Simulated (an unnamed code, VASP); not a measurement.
# Hf3C2O2 in two plane-wave programs, part 2 of 2

Aim: how closely do two programs agree when they are given the same cell, functional and k mesh? The cell is taken from a series of runs on this material, whose earlier steps may have relaxed, scaled, displaced or heated it; both programs get it as it stands.

VASP 6.6.1 and the unnamed code.

So far: The structure; VASP: single point, PBE.

### 3. The unnamed code: single point, PBE

Level of this step: the unnamed code beside VASP: Kohn-Sham DFT, plane waves, PBE (unnamed code).

The unnamed code runs on its default PAW (the set named soft_2) files.

The same cell, functional, mesh and smearing now go to the unnamed code, which takes its cutoff from its data sets.

Input file input.yaml:

```yaml
crystal:
  lattice:
    - [6.551834985, 0.0, 0.0]
    - [-3.2759174925, 5.6740555384, 0.0]
    - [0.0, 0.0, 21.7]
  atoms:
    - { symbol: O, position: [0.3333333333, 0.1666666667, 0.6691440309] }
    - { symbol: O, position: [0.3333333333, 0.6666666667, 0.6691440309] }
    - { symbol: O, position: [0.8333333333, 0.1666666667, 0.6691440309] }
    - { symbol: O, position: [0.8333333333, 0.6666666667, 0.6691440309] }
    - { symbol: Hf, position: [0.1666666667, 0.3333333333, 0.6259389225] }
    - { symbol: Hf, position: [0.1666666667, 0.8333333333, 0.6259389225] }
    - { symbol: Hf, position: [0.6666666667, 0.3333333333, 0.6259389225] }
    - { symbol: Hf, position: [0.6666666667, 0.8333333333, 0.6259389225] }
    - { symbol: C, position: [0.0, 0.0, 0.5622348088] }
    - { symbol: C, position: [0.0, 0.5, 0.5622348088] }
    - { symbol: C, position: [0.5, 0.0, 0.5622348088] }
    - { symbol: C, position: [0.5, 0.5, 0.5622348088] }
    - { symbol: Hf, position: [0.3333333333, 0.1666666667, 0.5] }
    - { symbol: Hf, position: [0.3333333333, 0.6666666667, 0.5] }
    - { symbol: Hf, position: [0.8333333333, 0.1666666667, 0.5] }
    - { symbol: Hf, position: [0.8333333333, 0.6666666667, 0.5] }
    - { symbol: C, position: [0.1666666667, 0.3333333333, 0.4377651912] }
    - { symbol: C, position: [0.1666666667, 0.8333333333, 0.4377651912] }
    - { symbol: C, position: [0.6666666667, 0.3333333333, 0.4377651912] }
    - { symbol: C, position: [0.6666666667, 0.8333333333, 0.4377651912] }
    - { symbol: Hf, position: [0.0, 0.0, 0.3740610775] }
    - { symbol: Hf, position: [0.0, 0.5, 0.3740610775] }
    - { symbol: Hf, position: [0.5, 0.0, 0.3740610775] }
    - { symbol: Hf, position: [0.5, 0.5, 0.3740610775] }
    - { symbol: O, position: [0.3333333333, 0.1666666667, 0.3308559691] }
    - { symbol: O, position: [0.3333333333, 0.6666666667, 0.3308559691] }
    - { symbol: O, position: [0.8333333333, 0.1666666667, 0.3308559691] }
    - { symbol: O, position: [0.8333333333, 0.6666666667, 0.3308559691] }
kpoints:
  mp_grid: { grid: [6, 6, 1] }
scf:
  occupations: { method: fermi_dirac, width: 0.05 }
  n_extra_bands: 8
hamiltonian:
  xc: pbe
  pseudopotentials: { kind: paw }
output:
  forces: true
  write_potential: true
  volumetric_format: []
  core_levels:
    shells: { C: "1s", Hf: "4f", O: "1s" }
    counted_from: fermi_level
    add_spin: false
```

Launch:

```
> dft run input.yaml --threads 4 --pin off --max-ram 12288MiB --backend cpu --events-out ev --progress --plain --runs-dir out
```

Numbers of over 12 decimals in the logs are rounded to 6 here.

What it wrote:

```text
scf.n_extra_bands = 8 over 196 filled bands (N_el = 392.0): the run solves 204 bands
Engine: dft, aarch64-unknown-linux-gnu
Pseudopotentials: kind: paw
Pseudopotential: O, paw, valence charge 6, recommended cutoff 420 eV (normal), O.paw
Pseudopotential: Hf, paw, valence charge 26, recommended cutoff 420 eV (normal), Hf.paw
Pseudopotential: C, paw, valence charge 4, recommended cutoff 420 eV (normal), C.paw
Functional definition: PBE
  parameter kappa = 0.804
  parameter beta = 0.066725
  exchange = pbe_x(kappa = kappa, mu = beta*pi^2/3)
  correlation = pbe_c(beta = beta)
Crystal: 28 atoms, lattice volume = 806.708 Å³
Basis set: ecut = 420 eV, 15661 PW (Γ), exchange–correlation on 90×90×300 points (8 copies of the dense FFT grid, shifted against one another)
Bands: 204, of which v1, the nominal top of the filled ones, is band 196 counted from 1 (195 counted from 0)
Symmetry: 48 space group operations
Space group: P-3m1 (ITA 164), of the structure as read, at distance tolerance 9.3e-5 Å
k-points: 7 of 36
Non-local potential: O, projectors of the file, l = 0: 2, l = 1: 2, l = 2: 1
Non-local potential: Hf, projectors of the file, l = 0: 3, l = 1: 2, l = 2: 2, l = 3: 3
Non-local potential: C, projectors of the file, l = 0: 2, l = 1: 2, l = 2: 1
PAW form: soft (Blöchl's): semilocal exchange-correlation on the pseudo side does not see the compensation charge
PAW one-centre angular grid: O, 110 points (default); XC on 64 Gauss nodes
PAW one-centre angular grid: Hf, 590 points (default); XC on 64 Gauss nodes
PAW one-centre angular grid: C, 110 points (default); XC on 64 Gauss nodes
Initial density: superposition of atomic densities (neutral atoms: chi_scale 0, normalization atom), corrected by the library's trained network
Initial wavefunctions: pseudopotential atomic-orbital guess
Functional: x = pbe(κ = 0.804, μ = 0.219515), c = pbe(β = 0.066725)
SCF iter   1: F=—  HF=-195235.745601 eV  |F-HF|=—  |Δ(HF+E_count)|=         —  Δρ=3.31e-3  dr2=1.20e-1  ethr=1.77e-3  ⟨swp⟩=7.0  Hψ=5906  notcnv=0
preconditioner: auto → LDOS  [metal: Δε(μ)=0.109 eV  Ē_g=15.183 eV  σ=0.050 eV  W_gap=0.40  n_scr=214 (ndim 8)  ℏωp=25.1 eV  f_vac=0.564  D(μ)=2.47/eV (n_scr^D=4)  β→1.0]
SCF iter   2: F=—  HF=-195235.792326 eV  |F-HF|=—  |Δ(HF+E_count)|=   4.67e-2  Δρ=3.91e-3  dr2=2.08e-1  ethr=3.07e-5  ⟨swp⟩=3.0  Hψ=3571  notcnv=0  defer=5
SCF iter   3: F=—  HF=-195235.748186 eV  |F-HF|=—  |Δ(HF+E_count)|=   4.41e-2  Δρ=5.67e-4  dr2=3.05e-3  ethr=3.07e-5  ⟨swp⟩=2.6  Hψ=2852  notcnv=0  defer=5
SCF iter   4: F=—  HF=-195235.747265 eV  |F-HF|=—  |Δ(HF+E_count)|=   9.21e-4  Δρ=1.64e-4  dr2=2.12e-4  ethr=7.79e-7  ⟨swp⟩=3.1  Hψ=3643  notcnv=0  defer=5
SCF iter   5: F=—  HF=-195235.746956 eV  |F-HF|=—  |Δ(HF+E_count)|=   3.09e-4  Δρ=3.96e-5  dr2=2.10e-5  ethr=5.40e-8  ⟨swp⟩=3.6  Hψ=3454  notcnv=0  defer=5
SCF iter   6: F=—  HF=-195235.746596 eV  |F-HF|=—  |Δ(HF+E_count)|=   3.60e-4  Δρ=1.29e-5  dr2=1.73e-6  ethr=5.37e-9  ⟨swp⟩=3.3  Hψ=3311  notcnv=0  defer=5
SCF iter   7: F=—  HF=-195235.746597 eV  |F-HF|=—  |Δ(HF+E_count)|=   5.32e-7  Δρ=5.64e-6  dr2=1.72e-7  ethr=4.40e-10  ⟨swp⟩=4.0  Hψ=3421  notcnv=0  defer=5
SCF iter   8: F=-195235.746597 eV  HF=-195235.746597 eV  |F-HF|=2.16e-8  |Δ(HF+E_count)|=   2.34e-7  Δρ=1.68e-6  dr2=1.94e-8  ethr=1.00e-12  ⟨swp⟩=8.0  Hψ=24051  notcnv=0
SCF 1 converged in 8 iterations: F = -195235.746597 eV  dr2 = 1.94e-8
  Residual-converged pass: ⟨swp⟩=6.7  Hψ=2622  notcnv=0  max |occ|·‖R‖ = 9.9e-9 eV (tolerance 1.0e-8 eV)  dr2=1.94e-8  dr2_onsite=4.21e-9  max |Δocc| = 1.5e-13
  greatest PAW one-centre occupation: 0.999 electrons in one spin orbital (limit 2), on the Hf atom at site 23 (counted from 0), in its partial waves of l = 0
[...]
k-point 1: bands = [... 192 lower, 4.0090, 4.3061, 4.4118, 4.7846, 4.9220, 5.4480, 5.4480, 6.4316, ... 4 higher]
  k-point 2: bands = [... 192 lower, 3.6032, 3.9301, 4.1399, 4.2634, 5.1365, 5.9356, 6.2647, 6.2647, ... 4 higher]
  k-point 6: bands = [... 192 lower, 3.0089, 3.4218, 3.4218, 3.4218, 6.4880, 6.4880, 6.4880, 6.8177, ... 4 higher]
--- Core levels from the Fermi level (as output.core_levels.counted_from types it; a hole's nearest image at 6.6 Å) ---
  the holes have no spin, as output.core_levels.add_spin types it
  atom         alike  shell      binding/eV   shift/eV difference/eV images/eV   SCF
  O 0              8     1s         529.338     +0.000       529.338         –    12
  Hf 4             8     4f          16.282     +0.000        16.282         –    11
  C 8              8     1s         281.124     +0.000       281.124         –    11
  Hf 12            4     4f          15.286     -0.996        15.286         –    12
  the dataset of O with a 1s hole: scattering error 0.001 eV (0.001 eV in the local channel); free atom: scalar-relativistic, large and small components
  the dataset of Hf with a 4f hole: scattering error 0.038 eV; free atom: scalar-relativistic, large and small components
  the two lines of Hf's 4f: 4f5/2 +0.952 eV and 4f7/2 -0.714 eV off its levels, 3 : 4 in strength
  the dataset of C with a 1s hole: scattering error 0.003 eV (0.001 eV in the local channel); free atom: scalar-relativistic, large and small components
```

The job ended after 4.7 min (4 threads of Arm Neoverse V1, shared host; peak memory 4 GiB).

The column dr2 measures how far the density is from self-consistency, as an energy; F and HF (Harris–Foulkes) agree once it is small.

### 4. Side by side

Known differences besides the potentials themselves: the data sets hold 392 valence electrons in the unnamed code (on its default PAW (the set named soft_2) files) and 200 in VASP; the cutoff is 420 eV in the unnamed code and 520 eV in VASP. Total energies have different zeros and are not compared.

Forces on 7 of the 28 atoms, those with the largest forces and the largest differences (eV/Å; atoms numbered as in POSCAR):

```
atom       unnamed x, y, z          VASP x, y, z
  O1   0.000, 0.000, 0.001  0.000, 0.000, -0.174
  O2   0.000, 0.000, 0.001  0.000, 0.000, -0.174
  O3   0.000, 0.000, 0.001  0.000, 0.000, -0.174
  O4   0.000, 0.000, 0.001  0.000, 0.000, -0.174
  O5  0.000, 0.000, -0.001   0.000, 0.000, 0.174
  O6  0.000, 0.000, -0.001   0.000, 0.000, 0.174
  O7  0.000, 0.000, -0.001   0.000, 0.000, 0.174
```

The forces differ by 62 meV/Å r.m.s., where the r.m.s. force is 0.001 eV/Å in the unnamed code and 0.061 eV/Å in VASP: the atoms lie near their places of rest in the unnamed code, so a percentage would say little (all taken over all components). Where the cell holds vacuum, a pressure given here is an average over it and none of the material.

### 5. Summary of results

```
r.m.s. force difference (single point, PBE) : 62 meV/Å
```

The r.m.s. force difference is 62 meV/Å (single point, PBE), beyond the 12 meV/Å picked in this series as the mark of a large difference. The data sets hold unlike numbers of valence electrons (392 in the unnamed code and 200 in VASP), so part of the differences may come from the potentials. What causes the difference of the single point, PBE pair stays open here. Such differences can come from data sets, numerical settings and the points named under the comparisons, not from the functional's error against experiment.

[Lines on the potential files, build, host, timing and source positions are cut from VASP's logs without a mark.]

[Logs are printed without paths, hosts, clocks, repeated set-up lines and the standing remarks that a program may print on its own settings, such as how far it seeks lower states.]

[Hosts, paths, dates, database ids (printed as entryN), source tags and the programs' standing remarks are cut or masked in the printed files.]

[VASP runs that did not converge can be left out without a line of their own.]
